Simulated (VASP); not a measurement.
Method: LDA (Ceperley-Alder, Perdew-Zunger), VASP's LDA PAW potentials (set 64) (plane waves; VASP).

VASP input:

### POSCAR
```
MgBr2
12.1609990
  0.3090210640   0.0000000000   0.0000000000
 -0.1545105320   0.2676200906   0.0000000000
  0.0000000000   0.0000000000   0.4999999884
Mg Br
1 2
direct
  1.0000000000   0.0000000000   0.0000000000
  0.3333330000   0.6666670000   0.2452635297
  0.6666670000   0.3333330000   0.7547364703
```

### KPOINTS
```
Automatic mesh
0
Gamma
7 7 4
0 0 0
```

INCAR:
```
SYSTEM = MgBr2
PREC = Accurate
ENCUT = 400
EDIFF = 1E-8
NELM = 100
ALGO = Normal
LREAL = .FALSE.
LASPH = .TRUE.
ISMEAR = 0
SIGMA = 0.01
LMAXMIX = 4
LWAVE = .FALSE.
LCHARG = .FALSE.
IBRION = 8
NSW = 1
LEPSILON = .TRUE.
```

POTCAR, in this order: Mg Br (LDA.64 set). Program: vasp_std.

The resulting files:

OSZICAR:
```
...
RMM:   4    -0.603038254561E+00   -0.11757E-01   -0.68913E-02  2501   0.129E+00    0.178E-01
RMM:   5    -0.614683745200E+00   -0.11645E-01   -0.16418E-03  2684   0.276E-01    0.304E-02
RMM:   6    -0.614896154435E+00   -0.21241E-03   -0.55466E-05  2768   0.417E-02    0.199E-02
RMM:   7    -0.615100912021E+00   -0.20476E-03   -0.44235E-06  2741   0.129E-02    0.366E-03
RMM:   8    -0.615057377044E+00    0.43535E-04    0.24383E-07  2794   0.528E-03    0.630E-04
RMM:   9    -0.615066895061E+00   -0.95180E-05    0.97827E-07  2799   0.148E-03    0.143E-04
RMM:  10    -0.615065840940E+00    0.10541E-05    0.17618E-10  2750   0.425E-04    0.628E-05
RMM:  11    -0.615065713250E+00    0.12769E-06   -0.17051E-06  2408   0.220E-04    0.285E-05
RMM:  12    -0.615065662430E+00    0.50820E-07   -0.92436E-07  1788   0.169E-04    0.644E-06
 Linear response to external field, progress :
  Direction:   3
       N       E                     dE             d eps       ncg     rms          rms(c)
RMM:   1    -0.624150662534E+00   -0.62415E+00   -0.18881E+00  1344   0.374E+00
RMM:   2    -0.630090595292E+00   -0.59399E-02   -0.95114E-03  1156   0.522E-01    0.212E+00
RMM:   3    -0.537904772563E+00    0.92186E-01   -0.13126E-01  1161   0.172E+00    0.101E+00
RMM:   4    -0.541609101438E+00   -0.37043E-02   -0.95369E-02  1178   0.126E+00    0.317E-01
RMM:   5    -0.551435242848E+00   -0.98261E-02   -0.56540E-03  1230   0.385E-01    0.709E-02
RMM:   6    -0.550845241355E+00    0.59000E-03   -0.33215E-04  1251   0.661E-02    0.287E-02
RMM:   7    -0.551664826438E+00   -0.81959E-03   -0.10369E-04  1253   0.502E-02    0.953E-03
RMM:   8    -0.551641160630E+00    0.23666E-04   -0.11648E-05  1264   0.125E-02    0.298E-03
RMM:   9    -0.551546228762E+00    0.94932E-04   -0.38325E-06  1289   0.357E-03    0.694E-04
RMM:  10    -0.551540595547E+00    0.56332E-05   -0.13674E-06  1299   0.775E-04    0.240E-04
RMM:  11    -0.551532574455E+00    0.80211E-05   -0.24811E-06  1237   0.454E-04    0.389E-05
RMM:  12    -0.551532280856E+00    0.29360E-06   -0.19591E-06   742   0.151E-04    0.552E-06
 Linear response DOF=           4
 Linear response progress:
  Degree of freedom:   1/  4
       N       E                     dE             d eps       ncg     rms          rms(c)
RMM:   1    -0.226012509854E-02   -0.22601E-02   -0.22687E-03  2462   0.483E-01
RMM:   2    -0.193789596670E-02    0.32223E-03   -0.24265E-04  2337   0.109E-01    0.389E-02
RMM:   3    -0.191527567016E-02    0.22620E-04   -0.14951E-05  2570   0.232E-02    0.230E-02
RMM:   4    -0.190733033900E-02    0.79453E-05   -0.15812E-05  2497   0.228E-02    0.295E-03
RMM:   5    -0.190312686390E-02    0.42035E-05   -0.98560E-07  2641   0.568E-03    0.951E-04
RMM:   6    -0.190242349625E-02    0.70337E-06    0.36221E-08  2707   0.125E-03    0.306E-04
RMM:   7    -0.190189507265E-02    0.52842E-06    0.21359E-08  2700   0.516E-04    0.899E-05
RMM:   8    -0.190185351558E-02    0.41557E-07   -0.24748E-08  2755   0.191E-04    0.165E-05
RMM:   9    -0.190186352591E-02   -0.10010E-07    0.11916E-08  2880   0.599E-05    0.527E-06
RMM:  10    -0.190187118986E-02   -0.76640E-08    0.11850E-08  3077   0.206E-05    0.153E-06
 Linear response progress:
  Degree of freedom:   2/  4
       N       E                     dE             d eps       ncg     rms          rms(c)
RMM:   1    -0.529531672440E-02   -0.52953E-02   -0.71362E-03  1797   0.596E-01
RMM:   2    -0.305999004775E-02    0.22353E-02   -0.86095E-04  1137   0.189E-01    0.526E-02
RMM:   3    -0.279475518085E-02    0.26523E-03   -0.15514E-04  1215   0.577E-02    0.331E-02
RMM:   4    -0.261350131787E-02    0.18125E-03   -0.13475E-04  1245   0.511E-02    0.143E-02
RMM:   5    -0.257405883766E-02    0.39442E-04   -0.35681E-05  1237   0.309E-02    0.334E-03
RMM:   6    -0.257415010386E-02   -0.91266E-07   -0.20999E-07  1221   0.593E-03    0.169E-03
RMM:   7    -0.257525740055E-02   -0.11073E-05    0.20834E-07  1251   0.124E-03    0.261E-04
RMM:   8    -0.257561207425E-02   -0.35467E-06    0.11037E-07  1247   0.280E-04    0.109E-04
RMM:   9    -0.257571915777E-02   -0.10708E-06    0.68220E-08  1278   0.138E-04    0.233E-05
RMM:  10    -0.257573344686E-02   -0.14289E-07    0.46291E-08  1277   0.524E-05    0.873E-06
RMM:  11    -0.257573218634E-02    0.12605E-08    0.10789E-07  1286   0.156E-05    0.332E-06
RMM:  12    -0.257573345759E-02   -0.12713E-08    0.15710E-07  1170   0.981E-06    0.135E-06
RMM:  13    -0.257572880527E-02    0.46523E-08    0.15982E-07   961   0.778E-06    0.495E-07
RMM:  14    -0.257573245242E-02   -0.36471E-08    0.76758E-08   831   0.753E-06    0.125E-07
 Linear response progress:
  Degree of freedom:   3/  4
       N       E                     dE             d eps       ncg     rms          rms(c)
RMM:   1    -0.135047606014E+00   -0.13505E+00    0.77266E-02  5148   0.249E+00
RMM:   2    -0.134780817184E+00    0.26679E-03   -0.20211E-03  3856   0.331E-01    0.642E-02
RMM:   3    -0.135121605064E+00   -0.34079E-03   -0.83714E-05  4134   0.559E-02    0.340E-02
RMM:   4    -0.135537662417E+00   -0.41606E-03   -0.47259E-05  4048   0.387E-02    0.788E-03
RMM:   5    -0.135557162338E+00   -0.19500E-04   -0.98374E-07  4564   0.109E-02    0.328E-03
RMM:   6    -0.135548423638E+00    0.87387E-05   -0.59067E-06  4516   0.170E-03    0.202E-03
RMM:   7    -0.135545199858E+00    0.32238E-05   -0.24482E-06  4581   0.817E-04    0.536E-04
RMM:   8    -0.135542907464E+00    0.22924E-05    0.54655E-07  4711   0.263E-04    0.971E-05
RMM:   9    -0.135542821327E+00    0.86137E-07   -0.18043E-07  5559   0.114E-04    0.406E-05
RMM:  10    -0.135542538683E+00    0.28264E-06   -0.30506E-08  5746   0.959E-05    0.370E-06
RMM:  11    -0.135542568902E+00   -0.30218E-07   -0.18319E-08  6025   0.860E-05    0.147E-06
RMM:  12    -0.135542556764E+00    0.12138E-07   -0.70597E-09  5707   0.846E-05    0.131E-06
RMM:  13    -0.135542564252E+00   -0.74883E-08    0.10961E-08  5436   0.843E-05    0.315E-07
 Linear response progress:
  Degree of freedom:   4/  4
       N       E                     dE             d eps       ncg     rms          rms(c)
RMM:   1    -0.162542776199E+00   -0.16254E+00    0.79549E-02  1386   0.247E+00
RMM:   2    -0.161283064172E+00    0.12597E-02   -0.22051E-03  1080   0.342E-01    0.657E-02
RMM:   3    -0.161429719236E+00   -0.14666E-03   -0.16108E-04  1217   0.659E-02    0.311E-02
RMM:   4    -0.161586049922E+00   -0.15633E-03   -0.73846E-05  1256   0.382E-02    0.126E-02
RMM:   5    -0.161604095945E+00   -0.18046E-04   -0.11701E-05  1266   0.177E-02    0.423E-03
RMM:   6    -0.161603246961E+00    0.84898E-06   -0.76133E-07  1276   0.268E-03    0.249E-03
RMM:   7    -0.161598410062E+00    0.48369E-05   -0.84997E-07  1281   0.243E-03    0.484E-04
RMM:   8    -0.161597879621E+00    0.53044E-06   -0.39149E-07  1288   0.500E-04    0.288E-04
RMM:   9    -0.161597833173E+00    0.46448E-07   -0.38244E-07  1310   0.274E-04    0.158E-04
RMM:  10    -0.161597996271E+00   -0.16310E-06   -0.35672E-07  1297   0.112E-04    0.425E-05
RMM:  11    -0.161597944830E+00    0.51441E-07   -0.42944E-07  1307   0.894E-05    0.104E-05
RMM:  12    -0.161597951385E+00   -0.65549E-08   -0.54343E-07  1270   0.677E-05    0.303E-06
RMM:  13    -0.161597959015E+00   -0.76299E-08   -0.25794E-07  1147   0.635E-05    0.461E-07
RMM:  14    -0.161597959123E+00   -0.10844E-09   -0.32678E-07   818   0.625E-05    0.185E-07
RMM:  15    -0.161597959244E+00   -0.12105E-09   -0.32843E-07   714   0.624E-05    0.699E-08
 Linear response finished
```

OUTCAR:
```
------------------------ aborting loop because EDIFF is reached ----------------------------------------

 HEAD OF MICROSCOPIC STATIC DIELECTRIC TENSOR (INDEPENDENT PARTICLE, excluding Hartree and local field effects)
 ------------------------------------------------------
           4.181021    -0.000000    -0.000000
          -0.000000     4.181021     0.000000
          -0.000000     0.000000     4.066875
 ------------------------------------------------------

 MACROSCOPIC STATIC DIELECTRIC TENSOR (including local field effects in DFT)
 ------------------------------------------------------
           3.747536    -0.000000     0.000000
          -0.000000     3.747536     0.000000
           0.000000     0.000000     3.460529
 ------------------------------------------------------

 PIEZOELECTRIC TENSOR (including local field effects)  for field in x, y, z        (e  Angst)
          XX          YY          ZZ          XY          YZ          ZX
  --------------------------------------------------------------------------------
  x     0.00000     0.00000     0.00000     0.00000     0.00000     0.00000
  y     0.00000     0.00000     0.00000     0.00000     0.00000     0.00000
  z     0.00000     0.00000     0.00000     0.00000     0.00000     0.00000

 PIEZOELECTRIC TENSOR (including local field effects)  for field in x, y, z        (C/m^2)
          XX          YY          ZZ          XY          YZ          ZX
  --------------------------------------------------------------------------------
  x     0.00000     0.00000     0.00000     0.00000     0.00000     0.00000
  y     0.00000     0.00000     0.00000     0.00000     0.00000     0.00000
  z     0.00000     0.00000     0.00000     0.00000     0.00000     0.00000

 BORN EFFECTIVE CHARGES (including local field effects) (in |e|, cummulative output)
 ---------------------------------------------------------------------------------
 ion    1
    1     2.31098    -0.00000    -0.00000
    2    -0.00000     2.31098     0.00000
    3    -0.00000     0.00000     1.58343
 ion    2
    1    -1.15549     0.00000     0.00000
    2     0.00000    -1.15549     0.00000
    3     0.00000    -0.00000    -0.79171
 ion    3
    1    -1.15549     0.00000     0.00000
    2     0.00000    -1.15549     0.00000
    3     0.00000    -0.00000    -0.79171

   1 f  =    9.314819 THz    58.526735 2PiTHz  310.708926 cm-1    38.522980 meV
             X         Y         Z           dx          dy          dz
      0.000000  0.000000  0.000000     0.000000    0.000000    0.931612
     -0.000002  2.169686  1.491325    -0.000000   -0.000000   -0.257001
      1.879004  1.084841  4.589175    -0.000000   -0.000000   -0.257001

   2 f  =    6.555605 THz    41.190079 2PiTHz  218.671433 cm-1    27.111790 meV
             X         Y         Z           dx          dy          dz
      0.000000  0.000000  0.000000     0.931643   -0.001757   -0.000000
     -0.000002  2.169686  1.491325    -0.256942    0.000484   -0.000000
      1.879004  1.084841  4.589175    -0.256942    0.000484    0.000000

   3 f  =    6.555605 THz    41.190079 2PiTHz  218.671432 cm-1    27.111790 meV
             X         Y         Z           dx          dy          dz
      0.000000  0.000000  0.000000     0.001757    0.931643   -0.000000
     -0.000002  2.169686  1.491325    -0.000484   -0.256942    0.000000
      1.879004  1.084841  4.589175    -0.000484   -0.256942    0.000000

   4 f  =    4.587964 THz    28.827030 2PiTHz  153.038018 cm-1    18.974287 meV
             X         Y         Z           dx          dy          dz
      0.000000  0.000000  0.000000    -0.000000   -0.000000   -0.000000
     -0.000002  2.169686  1.491325     0.000000    0.000000   -0.707107
      1.879004  1.084841  4.589175    -0.000000   -0.000000    0.707107

   5 f  =    2.948328 THz    18.524894 2PiTHz   98.345650 cm-1    12.193301 meV
             X         Y         Z           dx          dy          dz
      0.000000  0.000000  0.000000     0.000000    0.000000   -0.000000
     -0.000002  2.169686  1.491325     0.707106   -0.001333    0.000000
      1.879004  1.084841  4.589175    -0.707106    0.001333   -0.000000

   6 f  =    2.948328 THz    18.524894 2PiTHz   98.345649 cm-1    12.193301 meV
             X         Y         Z           dx          dy          dz
      0.000000  0.000000  0.000000    -0.000000    0.000000    0.000000
     -0.000002  2.169686  1.491325     0.001333    0.707106    0.000000
      1.879004  1.084841  4.589175    -0.001333   -0.707106    0.000000

   7 f/i=    0.000264 THz     0.001659 2PiTHz    0.008806 cm-1     0.001092 meV
             X         Y         Z           dx          dy          dz
      0.000000  0.000000  0.000000     0.095940   -0.350477    0.000000
     -0.000002  2.169686  1.491325     0.173934   -0.635396    0.000000
      1.879004  1.084841  4.589175     0.173934   -0.635396    0.000000

   8 f/i=    0.000264 THz     0.001659 2PiTHz    0.008806 cm-1     0.001092 meV
             X         Y         Z           dx          dy          dz
      0.000000  0.000000  0.000000    -0.350477   -0.095940    0.000000
     -0.000002  2.169686  1.491325    -0.635396   -0.173934    0.000000
      1.879004  1.084841  4.589175    -0.635396   -0.173934    0.000000

   9 f/i=    0.001200 THz     0.007542 2PiTHz    0.040039 cm-1     0.004964 meV
             X         Y         Z           dx          dy          dz
      0.000000  0.000000  0.000000    -0.000000    0.000000    0.363454
     -0.000002  2.169686  1.491325    -0.000000    0.000000    0.658749
      1.879004  1.084841  4.589175    -0.000000    0.000000    0.658749

 MACROSCOPIC STATIC DIELECTRIC TENSOR IONIC CONTRIBUTION
 ------------------------------------------------------
           3.502833    -0.000000    -0.000000
          -0.000000     3.502833     0.000000
          -0.000000     0.000000     0.814431
 ------------------------------------------------------

 ELASTIC MODULI CONTR FROM IONIC RELAXATION (kBar)
 Direction    XX          YY          ZZ          XY          YZ          ZX
 --------------------------------------------------------------------------------
 XX        -118.7204   -108.0142   -221.7793      0.0000     30.2962     -0.0000
...
```
(Selected blocks of OUTCAR.)

The structure comes from a computed database's MgBr2 entry (P-3m1); how it stands against other phases isn't given here. It was relaxed first, which changed the volume by -10 %.
